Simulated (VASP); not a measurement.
Here is the system:

```
Fe3Si
1.0
    0.00000     2.81387     2.81387
    2.81387     0.00000     2.81387
    2.81387     2.81387     0.00000
Fe Si
3 1
Direct
  0.75000   0.75000   0.75000
  0.25000   0.25000   0.25000
  0.50000   0.50000   0.50000
  0.00000   0.00000   0.00000
```

These are r2SCAN meta-GGA, VASP's PBE PAW potentials (set 64) (plane waves; VASP 6.6.1) values and carry that method's errors. Numerical set-up: 400 eV cut-off, 11×11×11 Γ-centred mesh, tetrahedra with Blöchl corrections, potentials Fe Si.

The run has a spin-polarised start. For a metal the tetrahedron method with Blöchl corrections gives inexact stress and forces.

Task: What does the run give for the cell moment, energy per atom (σ→0), band gap (over mesh and band path) with the smallest direct gap where there is one?

Result: 
band gap (over mesh and band path): none (metal, semimetal or under 0.01 eV)
cell moment: 6.53 μB
energy per atom (σ→0): -13.173 eV/atom

Task: Give the moment on each site (PAW-sphere projection).

Result: 
```tsv
site	moment (μB)
Fe1	2.09
Fe2	2.09
Fe3	2.61
Si4	-0.07
```

The structure comes from a computed database's Fe3Si entry (Fm-3m); how it stands against other phases isn't given here. The cell was held fixed in this run.
